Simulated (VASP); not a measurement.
Input of a VASP 6.6.1 run:

File INCAR:

```
SYSTEM = SrBrCl
ALGO = Normal ; DIPOL = 0.5 0.5 0.500
EDIFF = 1E-7 ; ENCUT = 520
GGA = PE ; IDIPOL = 3
ISIF = 2 ; ISMEAR = 0
IVDW = 12 ; LASPH = .True.
LCHARG = .False. ; LDIPOL = .True.
LREAL = .False. ; LWAVE = .False.
NBANDS = 19 ; NELM = 100
PREC = Accurate ; SIGMA = 0.02
```

The input KPOINTS:

```
k-points
0
Gamma
  6 6 1
  0 0 0
```

The input POSCAR:

```
SrBrCl
1.0
    4.4583290912      0.0000000000      0.0000000000
   -2.2291645456      3.8610262514      0.0000000000
    0.0000000000      0.0000000000     32.0000000000
Sr Cl Br
1 1 1
Direct
    0.0000000000      0.0000000000      0.5027265609
    0.3333333333      0.6666666667      0.5456162931
    0.6666666667      0.3333333333      0.4516571461
```

Potentials or basis: VASP PAW PBE potentials, release 64 (Sr_sv, Cl, Br).

Launch:

```console
$ cat potpaw_PBE.64/Sr_sv/POTCAR potpaw_PBE.64/Cl/POTCAR potpaw_PBE.64/Br/POTCAR > POTCAR
$ mpirun -np 1 vasp_std > vasp.out
```

Q: Predict the largest force.

A: 0.025 eV/Å.

Q: Predict the dispersion energy per atom.

A: -0.139 eV.

Forces in eV/Å, atoms in the order of the input:
```
Sr   0.000  0.000 -0.007
Cl   0.000  0.000  0.025
Br   0.000  0.000 -0.018
```

Timing: the PBE+D3(BJ) single point behind this (3 atoms in its input) needed 3.2 min (wall time) on one MPI rank of Intel Xeon 6975P-C (Granite Rapids). The host was shared with other jobs.
